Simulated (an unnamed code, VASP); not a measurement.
# Cross-check of Hf2Sc (Hf-Sc-Hf stack, (100) layers) between VASP and the unnamed code, part 2 of 2

Aim: how closely do two programs agree when they are given the same cell, functional and k mesh? The cell is taken from a series of runs on this material, whose earlier steps may have relaxed, scaled, displaced or heated it; both programs get it as it stands.

VASP 6.6.1 and the unnamed code.

So far: Set-up; the unnamed code: zone-centre phonons, PBEsol.

**3. VASP: zone-centre phonons, PBEsol**

Level of this step: PBEsol; plane waves and PAW (Hf_pv, Sc_sv) (VASP).

The same cell, functional, mesh and smearing now go to VASP, with its own data sets.

Lines of VASP's logs that name or quote its potential files are left out.

File INCAR:

```
SYSTEM = Hf2Sc
PREC = Accurate
ENCUT = 500
EDIFF = 1E-08
NELM = 120
ISMEAR = 1
SIGMA = 0.2
LREAL = .FALSE.
ALGO = Normal
GGA = PS
NBANDS = 21
LASPH = .TRUE.
LORBIT = 11
LWAVE = .FALSE.
LCHARG = .FALSE.
ISIF = 2
IBRION = 8
GGA_COMPAT = .FALSE.
NELMDL = -8
KPAR = 2
```

File POSCAR:

```
Hf2Sc
1.0
    2.9506360478      0.0000000000      0.0000000000
    0.0000000000      2.9506360478      0.0000000000
    0.0000000000      0.0000000000     33.0869768474
Hf Sc
2 1
Direct
    0.0000000000      0.0000000000      0.1674373036
    0.0000000000      0.0000000000      0.3053617096
    0.5000000000      0.5000000000      0.2363995066
```

File KPOINTS:

```
Automatic mesh
0
Gamma
6 6 1
0 0 0
```

Potentials, in the order of the species: Hf_pv and Sc_sv (PBE family, release 64).

The run is started by

```console
$ mpirun -np 2 vasp_std
```

Numbers of over 12 decimals in the logs are rounded to 6 here.

What it wrote:

```text
[banner, memory and clock lines left out]
running    2 mpi-ranks, on    1 nodes
 distrk:  each k-point on    1 cores,    2 groups
 distr:  one band on    1 cores,    1 groups

 POSCAR found type information on POSCAR HfSc
 POSCAR found :  2 types and       3 ions
|                                                                             |
|               ----> ADVICE to this user running VASP <----                  |
|                                                                             |
|     You enforced a specific xc type in the INCAR file but a different       |
|     [... a line on the potential file left out ...]
|     I HOPE YOU KNOW WHAT YOU ARE DOING!                                     |
|                                                                             |

 LDA part: xc-table for (Slater+PW92), standard interpolation
 POSCAR, INCAR and KPOINTS ok, starting setup
 FFT: planning ... GRIDC
 FFT: planning ... GRID_SOFT
 FFT: planning ... GRID
 WAVECAR not read
 entering main loop
       N       E                     dE             d eps       ncg     rms          rms(c)
DAV:   1     0.209164419737E+03    0.20916E+03   -0.15907E+04   628   0.109E+03
DAV:   2    -0.116622657222E+02   -0.22083E+03   -0.21429E+03   484   0.356E+02
DAV:   3    -0.271511867325E+02   -0.15489E+02   -0.14490E+02   612   0.843E+01
DAV:   4    -0.283171908739E+02   -0.11660E+01   -0.10686E+01   596   0.175E+01
DAV:   5    -0.284390564192E+02   -0.12187E+00   -0.11809E+00   668   0.476E+00
DAV:   6    -0.284410539068E+02   -0.19975E-02   -0.19828E-02   604   0.542E-01
DAV:   7    -0.284411969555E+02   -0.14305E-03   -0.14300E-03   668   0.143E-01
DAV:   8    -0.284411992287E+02   -0.22731E-05   -0.22726E-05   623   0.136E-02    0.529E+01
DAV:   9    -0.257753675337E+02    0.26658E+01   -0.12337E+01   555   0.158E+01    0.231E+01
DAV:  10    -0.267610754262E+02   -0.98571E+00   -0.13115E+01   654   0.255E+01    0.121E+01
DAV:  11    -0.258479507724E+02    0.91312E+00   -0.26724E+01   659   0.383E+01    0.777E+00
DAV:  12    -0.251224079405E+02    0.72554E+00   -0.32367E+00   667   0.916E+00    0.316E+00
DAV:  13    -0.250364829668E+02    0.85925E-01   -0.40814E-01   640   0.441E+00    0.172E+00
DAV:  14    -0.250410135814E+02   -0.45306E-02   -0.12208E-01   680   0.242E+00    0.142E+00
[...]
DAV:  29    -0.250349462144E+02   -0.52457E-06   -0.75373E-09   372   0.468E-04    0.151E-04
DAV:  30    -0.250349465723E+02   -0.35792E-06   -0.63426E-09   362   0.413E-04    0.202E-04
DAV:  31    -0.250349468559E+02   -0.28355E-06   -0.34067E-09   359   0.233E-04    0.215E-04
DAV:  32    -0.250349470416E+02   -0.18567E-06   -0.19104E-09   346   0.454E-04    0.191E-04
DAV:  33    -0.250349470914E+02   -0.49867E-07   -0.98778E-10   331   0.272E-04    0.900E-05
DAV:  34    -0.250349471224E+02   -0.31009E-07   -0.11563E-10   310   0.156E-04    0.352E-05
DAV:  35    -0.250349471417E+02   -0.19237E-07    0.21570E-11   315   0.131E-04    0.235E-05
DAV:  36    -0.250349471456E+02   -0.39627E-08    0.16796E-10   305   0.715E-05
   1 F= -.25034947E+02 E0= -.25035650E+02  d E =0.210739E-02
 Linear response reoptimize wavefunctions to high precision
DAV:   1    -0.250349471485E+02   -0.28681E-08    0.20217E-10   330   0.645E-05
DAV:   2    -0.250349471486E+02   -0.61846E-10    0.23744E-10   295   0.434E-05
 Linear response DOF=           4
 Linear response progress:
  Degree of freedom:   1/  4
       N       E                     dE             d eps       ncg     rms          rms(c)
RMM:   1    -0.189332435370E+00   -0.18933E+00    0.53983E+00   763   0.107E+01
RMM:   2    -0.197792057867E+00   -0.84596E-02   -0.28457E-02  1177   0.110E+00    0.477E-01
RMM:   3    -0.197648445109E+00    0.14361E-03   -0.55863E-03  1304   0.287E-01    0.726E-02
RMM:   4    -0.197369736648E+00    0.27871E-03   -0.11089E-03  1510   0.120E-01    0.120E-01
RMM:   5    -0.197364922796E+00    0.48139E-05   -0.35460E-04  1461   0.575E-02    0.202E-01
RMM:   6    -0.197140025924E+00    0.22490E-03   -0.13970E-04  1442   0.422E-02    0.695E-02
RMM:   7    -0.196959640267E+00    0.18039E-03   -0.77151E-05  1493   0.298E-02    0.194E-02
RMM:   8    -0.196953232361E+00    0.64079E-05   -0.42977E-05  1537   0.149E-02    0.105E-02
RMM:   9    -0.196951184914E+00    0.20474E-05   -0.19932E-05  1584   0.872E-03    0.480E-03
RMM:  10    -0.196954018126E+00   -0.28332E-05   -0.10629E-05  1531   0.617E-03    0.312E-03
RMM:  11    -0.196952210036E+00    0.18081E-05   -0.10454E-05  1614   0.390E-03    0.264E-03
RMM:  12    -0.196952929904E+00   -0.71987E-06   -0.25220E-05  1528   0.280E-03    0.714E-04
RMM:  13    -0.196953732575E+00   -0.80267E-06   -0.19002E-05  1517   0.203E-03    0.750E-04
RMM:  14    -0.196954079198E+00   -0.34662E-06   -0.16595E-05  1569   0.148E-03    0.477E-04
RMM:  15    -0.196954496885E+00   -0.41769E-06   -0.13360E-05  1502   0.113E-03    0.156E-04
RMM:  16    -0.196954530177E+00   -0.33292E-07   -0.98025E-06  1598   0.820E-04    0.139E-04
RMM:  17    -0.196954760897E+00   -0.23072E-06   -0.77934E-06  1509   0.673E-04    0.132E-04
RMM:  18    -0.196954780307E+00   -0.19411E-07   -0.54446E-06  1577   0.514E-04    0.133E-04
 first order change of Fermi-energy  -0.18103E-02
 force on displaced ion       1 direction 1 :  -2.121   0.000  -0.003
 Linear response progress:
  Degree of freedom:   2/  4
       N       E                     dE             d eps       ncg     rms          rms(c)
RMM:   1    -0.283409924874E+00   -0.28341E+00    0.49515E+00   463   0.104E+01
RMM:   2    -0.296861410367E+00   -0.13451E-01   -0.31114E-02   718   0.126E+00    0.475E-01
RMM:   3    -0.297512932583E+00   -0.65152E-03   -0.45385E-03   655   0.428E-01    0.246E-01
RMM:   4    -0.298695467659E+00   -0.11825E-02   -0.25925E-03   730   0.324E-01    0.798E-01
RMM:   5    -0.297247768400E+00    0.14477E-02   -0.79979E-04   781   0.144E-01    0.254E-01
RMM:   6    -0.297063465133E+00    0.18430E-03   -0.28284E-04   750   0.908E-02    0.174E-01
RMM:   7    -0.297070643380E+00   -0.71782E-05   -0.12362E-04   961   0.294E-02    0.179E-01
RMM:   8    -0.297129768550E+00   -0.59125E-04   -0.82460E-05   816   0.462E-02    0.148E-01
RMM:   9    -0.297200451301E+00   -0.70683E-04   -0.11934E-04   946   0.631E-02    0.268E-01
RMM:  10    -0.297016039989E+00    0.18441E-03   -0.22428E-05   843   0.379E-02    0.235E-01
RMM:  11    -0.296935206691E+00    0.80833E-04   -0.69017E-05   923   0.409E-02    0.102E-01
RMM:  12    -0.296923387880E+00    0.11819E-04   -0.10480E-05   943   0.116E-02    0.587E-02
RMM:  13    -0.296910397535E+00    0.12990E-04   -0.69447E-06   897   0.100E-02    0.190E-02
RMM:  14    -0.296913197323E+00   -0.27998E-05   -0.88959E-07   878   0.499E-03    0.182E-02
[...]
RMM:  19    -0.296907395748E+00    0.70687E-06    0.45127E-07   862   0.804E-04    0.363E-04
RMM:  20    -0.296907635398E+00   -0.23965E-06    0.30789E-07   917   0.437E-04    0.647E-04
RMM:  21    -0.296907654378E+00   -0.18980E-07    0.37409E-07   949   0.340E-04    0.275E-04
RMM:  22    -0.296907606756E+00    0.47623E-07    0.23234E-07   890   0.319E-04    0.309E-04
RMM:  23    -0.296907686626E+00   -0.79870E-07    0.16763E-07   980   0.248E-04    0.181E-04
RMM:  24    -0.296907802797E+00   -0.11617E-06    0.14187E-07   892   0.249E-04    0.971E-05
RMM:  25    -0.296907764185E+00    0.38612E-07    0.10105E-07   939   0.192E-04    0.287E-05
RMM:  26    -0.296907765032E+00   -0.84638E-09    0.84172E-08   963   0.168E-04    0.165E-05
 first order change of Fermi-energy  -0.81374E-01
 force on displaced ion       1 direction 3 :   0.000  -0.000  -3.880
 Linear response progress:
  Degree of freedom:   3/  4
       N       E                     dE             d eps       ncg     rms          rms(c)
RMM:   1    -0.729947493028E+00   -0.72995E+00   -0.66460E+01   746   0.136E+02
RMM:   2    -0.726142715930E+00    0.38048E-02   -0.18327E-01  1032   0.290E+00    0.178E-01
RMM:   3    -0.726333746184E+00   -0.19103E-03   -0.13734E-02  1194   0.627E-01    0.716E-02
RMM:   4    -0.725339695931E+00    0.99405E-03   -0.13757E-03  1369   0.187E-01    0.312E-02
RMM:   5    -0.725013881814E+00    0.32581E-03   -0.23720E-04  1456   0.655E-02    0.907E-03
RMM:   6    -0.725056720408E+00   -0.42839E-04   -0.35033E-05  1197   0.254E-02    0.617E-03
RMM:   7    -0.725097684069E+00   -0.40964E-04   -0.13660E-05  1313   0.136E-02    0.271E-03
RMM:   8    -0.725141807884E+00   -0.44124E-04   -0.69148E-06  1356   0.687E-03    0.133E-03
RMM:   9    -0.725155507313E+00   -0.13699E-04   -0.44299E-06  1207   0.408E-03    0.555E-04
RMM:  10    -0.725150005109E+00    0.55022E-05   -0.28701E-06  1423   0.222E-03    0.372E-04
RMM:  11    -0.725150244949E+00   -0.23984E-06   -0.10285E-06  1508   0.115E-03    0.387E-04
RMM:  12    -0.725148696458E+00    0.15485E-05   -0.74389E-07  1274   0.939E-04    0.567E-04
RMM:  13    -0.725155363009E+00   -0.66666E-05   -0.50319E-07  1249   0.161E-03    0.109E-04
RMM:  14    -0.725155305477E+00    0.57532E-07   -0.36856E-07  1455   0.518E-04    0.139E-04
RMM:  15    -0.725155485384E+00   -0.17991E-06   -0.12675E-07  1457   0.368E-04    0.132E-04
RMM:  16    -0.725155495182E+00   -0.97978E-08   -0.87304E-08  1418   0.268E-04    0.137E-04
 first order change of Fermi-energy   0.12638E-02
 force on displaced ion       3 direction 1 :  -3.937   0.000   0.000
 Linear response progress:
  Degree of freedom:   4/  4
       N       E                     dE             d eps       ncg     rms          rms(c)
RMM:   1    -0.889806329739E+00   -0.88981E+00   -0.67460E+01   525   0.138E+02
RMM:   2    -0.888447809577E+00    0.13585E-02   -0.20889E-01   640   0.296E+00    0.730E-01
RMM:   3    -0.930496442107E+00   -0.42049E-01   -0.17656E-02   653   0.760E-01    0.421E+00
RMM:   4    -0.886100071778E+00    0.44396E-01   -0.44462E-03   600   0.537E-01    0.113E-01
RMM:   5    -0.885460642193E+00    0.63943E-03   -0.22188E-03   800   0.220E-01    0.134E-01
RMM:   6    -0.885122477141E+00    0.33817E-03   -0.26485E-04   804   0.715E-02    0.790E-02
RMM:   7    -0.884921457411E+00    0.20102E-03   -0.54513E-05   859   0.299E-02    0.333E-02
RMM:   8    -0.884833379763E+00    0.88078E-04   -0.12036E-05   711   0.269E-02    0.620E-03
RMM:   9    -0.884814376296E+00    0.19003E-04   -0.54143E-06   876   0.949E-03    0.987E-03
RMM:  10    -0.884821053543E+00   -0.66772E-05   -0.12713E-06   854   0.301E-03    0.351E-03
RMM:  11    -0.884827540128E+00   -0.64866E-05   -0.61591E-07   849   0.138E-03    0.482E-03
RMM:  12    -0.884835175447E+00   -0.76353E-05   -0.27892E-07   732   0.140E-03    0.229E-03
RMM:  13    -0.884837835166E+00   -0.26597E-05   -0.21347E-08   818   0.921E-04    0.751E-04
RMM:  14    -0.884837169962E+00    0.66520E-06   -0.13303E-07   830   0.482E-04    0.298E-04
RMM:  15    -0.884837393445E+00   -0.22348E-06   -0.15406E-07   803   0.330E-04    0.510E-04
RMM:  16    -0.884837271605E+00    0.12184E-06   -0.11391E-07   807   0.279E-04    0.646E-05
RMM:  17    -0.884837401868E+00   -0.13026E-06   -0.11068E-07   843   0.201E-04    0.836E-05
RMM:  18    -0.884836935918E+00    0.46595E-06   -0.81814E-08   836   0.179E-04    0.252E-05
RMM:  19    -0.884836977410E+00   -0.41492E-07   -0.60659E-08   861   0.108E-04    0.186E-05
RMM:  20    -0.884837093839E+00   -0.11643E-06   -0.53914E-08   865   0.818E-05    0.238E-05
RMM:  21    -0.884837054059E+00    0.39779E-07   -0.67911E-08   840   0.757E-05    0.135E-05
RMM:  22    -0.884837031922E+00    0.22137E-07   -0.64795E-08   834   0.661E-05    0.437E-06
RMM:  23    -0.884837049956E+00   -0.18035E-07   -0.67276E-08   870   0.506E-05    0.203E-06
RMM:  24    -0.884837047008E+00    0.29480E-08   -0.56757E-08   829   0.457E-05    0.271E-06
 first order change of Fermi-energy  -0.35663E-03
 force on displaced ion       3 direction 3 :   0.000   0.000  -5.852
 Linear response finished
```

From OUTCAR (step 3):

```text
ion  position               nearest neighbor table
   1  0.000  0.000  0.167-   3 3.09   3 3.09   3 3.09   3 3.09
   2  0.000  0.000  0.305-   3 3.09   3 3.09   3 3.09   3 3.09
   3  0.500  0.500  0.236-   1 3.09   2 3.09   1 3.09   2 3.09   1 3.09   2 3.09   1 3.09   2 3.09

  LATTYP: Found a simple tetragonal cell.
 ALAT       =     2.9506360478
 C/A-ratio  =    11.2135066174

 Subroutine GETGRP returns: Found 16 space group operations
 (whereof  8 operations were pure point group operations)

The static configuration has the point symmetry C_4v.
 The point group associated with its full space group is D_4h.

 Found     10 irreducible k-points:

   k-points           NKPTS =     10   k-points in BZ     NKDIM =     10   number of bands    NBANDS=     21

   dimension x,y,z NGX =    24 NGY =   24 NGZ =  250
   dimension x,y,z NGXF=    48 NGYF=   48 NGZF=  500

   ENCUT  =  500.0 eV  36.75 Ry    6.06 a.u.   5.38  5.38 60.33*2*pi/ulx,y,z

   NELECT =      31.0000    total number of electrons

 k-points in reciprocal lattice and weights: Automatic mesh
   0.00000000  0.00000000  0.00000000       0.028
   0.16666667  0.00000000  0.00000000       0.111
   0.33333333  0.00000000  0.00000000       0.111
   0.50000000  0.00000000  0.00000000       0.056
   0.16666667  0.16666667  0.00000000       0.111
   0.33333333  0.16666667  0.00000000       0.222
   0.50000000  0.16666667  0.00000000       0.111
   0.33333333  0.33333333  0.00000000       0.111
   0.50000000  0.33333333  0.00000000       0.111
   0.50000000  0.50000000  0.00000000       0.028

 average (electrostatic) potential at core
       1 -43.9743       2 -43.9743       3 -51.9396

  Total       -0.0019513     -0.0019513     -0.1561756      0.0000000      0.0000000      0.0000000
  in kB       -0.0108527     -0.0108527     -0.8686309      0.0000000      0.0000000      0.0000000
  external PRESSURE =      -0.2967788 kB  Pullay stress =       0.0000000 kB

  energy-cutoff  :      500.00
  volume of cell :      288.06
      direct lattice vectors                 reciprocal lattice vectors
     2.950636048  0.000000000  0.000000000     0.338909979  0.000000000  0.000000000
     0.000000000  2.950636048  0.000000000     0.000000000  0.338909979  0.000000000
     0.000000000  0.000000000 33.086976847     0.000000000  0.000000000  0.030223372

 POSITION                                       TOTAL-FORCE (eV/Angst)
 -----------------------------------------------------------------------------------
      0.00000      0.00000      5.53999        -0.000000      0.000000      0.029639
      0.00000      0.00000     10.10350        -0.000000      0.000000     -0.029639
      1.47532      1.47532      7.82175         0.000000      0.000000      0.000000
 -----------------------------------------------------------------------------------
    total drift:                                0.000000     -0.000000     -0.000012

 Eigenvectors and eigenvalues of the dynamical matrix
 ----------------------------------------------------

   1 f  =    5.985155 THz    37.605838 2PiTHz  199.643281 cm-1    24.752601 meV
             X         Y         Z           dx          dy          dz
      0.000000  0.000000  5.539994     0.000000   -0.000000   -0.236582
      0.000000  0.000000 10.103496     0.000000    0.000000   -0.236582
      1.475318  1.475318  7.821745     0.000000    0.000000    0.942368

   2 f  =    4.911419 THz    30.859358 2PiTHz  163.827317 cm-1    20.311989 meV
             X         Y         Z           dx          dy          dz
      0.000000  0.000000  5.539994    -0.237382    0.000000   -0.000000
      0.000000  0.000000 10.103496    -0.237382    0.000000    0.000000
      1.475318  1.475318  7.821745     0.941966   -0.000000    0.000000

   3 f  =    4.911419 THz    30.859358 2PiTHz  163.827317 cm-1    20.311989 meV
             X         Y         Z           dx          dy          dz
      0.000000  0.000000  5.539994     0.000000    0.237382   -0.000000
      0.000000  0.000000 10.103496     0.000000    0.237382   -0.000000
      1.475318  1.475318  7.821745    -0.000000   -0.941966    0.000000

   4 f  =    2.572087 THz    16.160900 2PiTHz   85.795591 cm-1    10.637293 meV
             X         Y         Z           dx          dy          dz
      0.000000  0.000000  5.539994     0.000000   -0.000000   -0.707107
      0.000000  0.000000 10.103496     0.000000    0.000000    0.707107
      1.475318  1.475318  7.821745    -0.000000   -0.000000    0.000000

   5 f  =    1.757721 THz    11.044088 2PiTHz   58.631269 cm-1     7.269348 meV
             X         Y         Z           dx          dy          dz
      0.000000  0.000000  5.539994     0.704477    0.060932   -0.000000
      0.000000  0.000000 10.103496    -0.704477   -0.060932    0.000000
      1.475318  1.475318  7.821745     0.000000    0.000000    0.000000

   6 f  =    1.757721 THz    11.044088 2PiTHz   58.631269 cm-1     7.269348 meV
             X         Y         Z           dx          dy          dz
      0.000000  0.000000  5.539994     0.060932   -0.704477    0.000000
      0.000000  0.000000 10.103496    -0.060932    0.704477   -0.000000
      1.475318  1.475318  7.821745     0.000000   -0.000000    0.000000

   7 f/i=    0.000884 THz     0.005552 2PiTHz    0.029474 cm-1     0.003654 meV
             X         Y         Z           dx          dy          dz
      0.000000  0.000000  5.539994     0.000000   -0.000000   -0.666355
      0.000000  0.000000 10.103496     0.000000    0.000000   -0.666355
      1.475318  1.475318  7.821745     0.000000    0.000000   -0.334577

   8 f/i=    0.006625 THz     0.041625 2PiTHz    0.220978 cm-1     0.027398 meV
             X         Y         Z           dx          dy          dz
      0.000000  0.000000  5.539994    -0.385711   -0.543025   -0.000000
      0.000000  0.000000 10.103496    -0.385711   -0.543025   -0.000000
      1.475318  1.475318  7.821745    -0.194404   -0.273692    0.000000

   9 f/i=    0.006625 THz     0.041625 2PiTHz    0.220978 cm-1     0.027398 meV
             X         Y         Z           dx          dy          dz
      0.000000  0.000000  5.539994    -0.543025    0.385711   -0.000000
      0.000000  0.000000 10.103496    -0.543025    0.385711    0.000000
      1.475318  1.475318  7.821745    -0.273692    0.194404    0.000000

 ELASTIC MODULI CONTR FROM IONIC RELAXATION (kBar)
 Direction    XX          YY          ZZ          XY          YZ          ZX
 --------------------------------------------------------------------------------
 XX         -27.8797    -27.8797    -88.6625      0.0000     -0.0000      0.0000
 YY         -27.8797    -27.8797    -88.6625      0.0000     -0.0000      0.0000
 ZZ         -88.6625    -88.6625   -281.9629      0.0000     -0.0000      0.0000
 XY           0.0000      0.0000      0.0000      0.0000      0.0000      0.0000
 YZ          -0.0000     -0.0000     -0.0000      0.0000   -175.6621     -0.0000
 ZX           0.0000      0.0000      0.0000      0.0000     -0.0000    -97.6528
 --------------------------------------------------------------------------------
```

This run has no spin polarisation. Its electron count is odd, so without a moment it is a metal by construction.

**4. Side by side**

Known differences besides the potentials themselves: the unnamed code cuts the interaction across the vacuum, VASP repeats the sheet without a dipole correction; VASP's run holds the zone centre alone; the data sets hold 63 valence electrons in the unnamed code (on its PAW soft_1 files) and 31 in VASP; the cutoff is 420 eV in the unnamed code and 500 eV in VASP; the unnamed code makes its cores anew for this functional, VASP keeps those of its PBE data sets. Total energies have different zeros and are not compared.

The two programs side by side:

```tsv
quantity	unnamed code	VASP	difference
optical mode 1 to 2 (cm⁻¹)	58.6	58.6	+0.01 %
optical mode 3 (cm⁻¹)	86.0	85.8	+0.24 %
optical mode 4 to 5 (cm⁻¹)	164.6	163.8	+0.48 %
optical mode 6 (cm⁻¹)	200.2	199.6	+0.27 %
```

Modes are paired by rising frequency, not by their patterns, so a pair may set unlike modes beside each other; they are those without the splitting of longitudinal modes. Where the cell holds vacuum, a pressure given here is an average over it and none of the material.

**5. Results**

| Quantity | Value |
| --- | --- |
| r.m.s. difference of the optical zone-centre modes, each program's sorted by frequency (zone-centre phonons, PBEsol) | 0.51 cm⁻¹ |

**Reading.** The r.m.s. difference of the optical zone-centre modes, each program's sorted by frequency is 0.51 cm⁻¹ (zone-centre phonons, PBEsol). The data sets hold unlike numbers of valence electrons (63 in the unnamed code and 31 in VASP), so part of the differences may come from the potentials. How closely two codes agree says nothing of how well the functional describes the real material.

[Lines on the potential files, build, host, timing and source positions are cut from VASP's logs without a mark.]

[Logs are printed without paths, hosts, clocks, repeated set-up lines and the standing remarks that a program may print on its own settings, such as how far it seeks lower states.]

[Hosts, paths, dates, database ids (printed as entryN), source tags and the programs' standing remarks are cut or masked in the printed files.]

[VASP runs that did not converge can be left out without a line of their own.]
